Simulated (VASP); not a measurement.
Level of theory: PBEsol GGA, VASP's PBE PAW potentials (set 64) (plane waves; VASP 6.6.1).

VASP ran on this input.

### POSCAR
```
LiC
1
   -1.7880165473     2.4015161959     2.6528838054
    1.7880165473    -2.4015161959     2.6528838054
    1.7880165473     2.4015161959    -2.6528838054
Li C
2 2
Direct
  0.7389051985   0.2389051985   0.5000000000
  0.2610948015   0.7610948015   0.5000000000
  0.8689617678   0.0000000000   0.8689617678
  0.1310382322   0.0000000000   0.1310382322
```

KPOINTS:
```
Automatic mesh
0
Gamma
10 10 10
0 0 0
```

**INCAR**
```
# general
SYSTEM =LiC
PREC   =Accurate
ENCUT  =520
LREAL  =.False.
LASPH  =.True.   # aspherical one-centre terms
NBANDS =33

# electronic loop
EDIFF  =1E-7
NELM   =100
ALGO   =Normal   # blocked Davidson

# smearing
ISMEAR =0   # Gaussian
SIGMA  =0.01   # width (eV)

# functional
GGA    =PS   # PBEsol

# output
LWAVE  =.False.
LCHARG =.False.
NEDOS  =1001   # DOS grid

# other
LOPTICS=.True.
CSHIFT =0.1
```

POTCAR, in this order: Li_sv C (PBE.64 set). Program: vasp_std.

The run wrote:

OSZICAR:
```
       N       E                     dE             d eps       ncg     rms          rms(c)
DAV:   1     0.558745288268E+02    0.55875E+02   -0.46796E+03 11286   0.417E+02
DAV:   2    -0.185656337495E+02   -0.74440E+02   -0.69969E+02 13682   0.125E+02
DAV:   3    -0.251693043390E+02   -0.66037E+01   -0.64212E+01 20428   0.255E+01
DAV:   4    -0.253150659781E+02   -0.14576E+00   -0.14568E+00 13241   0.426E+00
DAV:   5    -0.253162619451E+02   -0.11960E-02   -0.11959E-02 15019   0.319E-01    0.775E+00
DAV:   6    -0.231716021162E+02    0.21447E+01   -0.71121E-01 12628   0.407E+00    0.349E+00
DAV:   7    -0.229655044694E+02    0.20610E+00   -0.55549E-01 14227   0.270E+00    0.164E+00
DAV:   8    -0.229668065514E+02   -0.13021E-02   -0.39581E-02 13078   0.742E-01    0.290E-01
DAV:   9    -0.229634685724E+02    0.33380E-02   -0.33844E-03 14451   0.281E-01    0.103E-01
DAV:  10    -0.229638465135E+02   -0.37794E-03   -0.50028E-04 13624   0.849E-02    0.228E-02
DAV:  11    -0.229638801650E+02   -0.33652E-04   -0.53626E-05 14330   0.308E-02    0.889E-03
DAV:  12    -0.229638806168E+02   -0.45177E-06   -0.23988E-06 14713   0.634E-03    0.361E-03
DAV:  13    -0.229638806588E+02   -0.41998E-07   -0.28981E-07 14170   0.224E-03
   1 F= -.22963881E+02 E0= -.22963881E+02  d E =-.412256E-27
 imaginary and real dielectric function
```

**OUTCAR**
```
------------------------ aborting loop because EDIFF is reached ----------------------------------------
  FORCE on cell =-STRESS in cart. coord.  units (eV):
  Direction    XX          YY          ZZ          XY          YZ          ZX
  --------------------------------------------------------------------------------------
  Total       -0.0120106      0.0323678      0.0052841     -0.0000000      0.0000000      0.0000000
  in kB       -0.4223170      1.1381205      0.1858000     -0.0000000      0.0000000      0.0000000
  external PRESSURE =       0.3005345 kB  Pullay stress =       0.0000000 kB
  volume of cell :       45.57
      direct lattice vectors                 reciprocal lattice vectors
    -1.788016547  2.401516196  2.652883805     0.000000000  0.208201802  0.188474142
     1.788016547 -2.401516196  2.652883805     0.279639470  0.000000000  0.188474142
     1.788016547  2.401516196 -2.652883805     0.279639470  0.208201802  0.000000000
  FREE ENERGIE OF THE ION-ELECTRON SYSTEM (eV)
  ---------------------------------------------------
  free  energy   TOTEN  =       -22.9638806588 eV

  energy  without entropy=      -22.9638806588  energy(sigma->0) =      -22.96388066

 plasma frequency squared (from intraband transitions) (eV^2)
  --------------------------------------------------------------------------------------
       0.000       0.000       0.000
       0.000       0.000       0.000
       0.000       0.000       0.000

 plasma frequency squared (from interband transitions, int dw w eps(2)(w)) (eV^2)
  --------------------------------------------------------------------------------------
     293.594       0.000      -0.000      -0.000       0.000       0.000
      -0.000       0.000     321.823       0.000       0.000       0.000
       0.000       0.000       0.000       0.000     294.375       0.000
```
(Selected blocks of OUTCAR.)

The structure comes from a computed database's LiC entry (Immm); how it stands against other phases isn't given here. It was relaxed first.
